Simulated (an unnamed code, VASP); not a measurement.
# LaN: VASP beside the unnamed code

```
CELL_PARAMETERS angstrom
3.51998 0.00000 0.00000
0.00000 3.51998 0.00000
0.00000 0.00000 28.00000
ATOMIC_POSITIONS crystal
La 0.00000 0.00000 0.49999
N 0.50000 0.50000 0.50001
```

The cell was built by a generator and needn't be a form met in nature.

Alike in both runs: functional PBE; dispersion D3(BJ); k mesh 12 × 12 × 1; occupations gaussian, width 0.1 eV; no spin polarisation.

The unnamed code relaxed the structure, and its values are those at the end. VASP's run is a single point on that final structure, the one shown.

|  | VASP | unnamed code |
| --- | --- | --- |
| version | VASP 6.6.1 | unnamed code |
| potentials or method | VASP PAW PBE potentials, release 64 (La, N) | scalar-relativistic, plane waves, PAW |
| plane-wave cutoff (eV) | 520 | 420 |
| valence electrons in the cell | 16 | 16 |

The unnamed code gave:

```
gap on the k mesh at the Fermi level (eV)  : none
work function, face that differs most (eV) : 2.27
```

Question: Estimate VASP's values.

Answer: gap on the k mesh at the Fermi level (eV): none; work function, face that differs most (eV): 2.26.

A gap of «none» marks a metal or a gap that the smearing closes. The unnamed code warned: «xc_potential_rough_in_thin_density».

Spin-orbit coupling is left out, which matters for the levels of La.

Run times:

- unnamed code: 56 s of wall time on 2 threads of an Arm Neoverse N1, started by `dft run input.yaml --threads 2 --pin off --max-ram 4096MiB --backend cpu --events-out ev --progress --plain --runs-dir out`.

Each run was timed once on a shared host, so it is rough. The unnamed code's time covers its whole relaxation, of 4 steps. The unnamed code was a development build.
